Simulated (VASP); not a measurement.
All values below come from PBEsol GGA, VASP's PBE PAW potentials (set 64) (plane waves; VASP).

A VASP calculation is set up with these files.

File KPOINTS:
```
Automatic mesh
0
gamma
 12 12 9
0 0 0
```

**INCAR**
```
SIGMA  =  0.1   ! width (eV)
ISPIN  =  2   ! spin-polarised
LASPH  =  .TRUE.
ENCUT  =  400   ! plane-wave cut-off (eV)
LWAVE  =  .FALSE.
NSW  =  60   ! most ionic steps
LORBIT  =  10
LMAXMIX  =  6   ! l cut-off of mixed one-centre charges
ISMEAR  =  1   ! Methfessel-Paxton
ALGO  =  Normal   ! blocked Davidson
EDIFFG  =  -0.01   ! ionic stop
ISIF  =  3
LCHARG  =  .FALSE.
LREAL  =  .FALSE.
GGA  =  PS   ! PBEsol
NELM  =  100
PREC  =  Accurate
IBRION  =  2
MAGMOM  =  1.8 0.4
EDIFF  =  1E-6   ! SCF stop (eV)
SYSTEM  =  CoPt
```

**POSCAR**
```
CoPt
1
    2.6582787994     0.0000000000     0.0000000000
    0.0000000000     2.6582787994     0.0000000000
   -0.0000000000     0.0000000000     3.6541743322
Co Pt
1 1
Direct
  1.0000000000   0.0000000000   0.0000000000
  0.5000000000   0.5000000000   0.5000000000
```

POTCAR, in this order: Co Pt (PBE.64 set). Program: vasp_std.

Unless said otherwise, spin-orbit coupling is left out, though it shifts the bands of the heavy elements here.

### Question
Estimate the energy per atom (σ→0), cell moment, band gap (on the k-mesh).

### Answer

```json
{
 "energy per atom (σ→0)": "-716.2 kJ/mol of atoms",
 "cell_moment": "2.22 μB",
 "band gap (on the k-mesh)": "none (metal, semimetal or under 0.01 eV)"
}
```

### OSZICAR
```
...
       N       E                     dE             d eps       ncg     rms          rms(c)
DAV:   1    -0.148460279077E+02    0.37039E-07   -0.80160E-07  3956   0.256E-02    0.199E-03
DAV:   2    -0.148460279929E+02   -0.85190E-07   -0.45040E-07  3932   0.202E-02
   8 F= -.14846028E+02 E0= -.14845991E+02  d E =-.316906E-06  mag=     2.2220
       N       E                     dE             d eps       ncg     rms          rms(c)
DAV:   1    -0.148460279070E+02    0.75102E-09   -0.28991E-07  3938   0.152E-02    0.807E-04
DAV:   2    -0.148460279167E+02   -0.97125E-08   -0.84872E-08  3926   0.705E-03
   9 F= -.14846028E+02 E0= -.14845991E+02  d E =-.240678E-06  mag=     2.2220
```

The compound is CoPt in the L1_0 structure. This run relaxes it. Symmetry was kept, so distortions that lower it aren't found. The start is the result of an earlier pass.
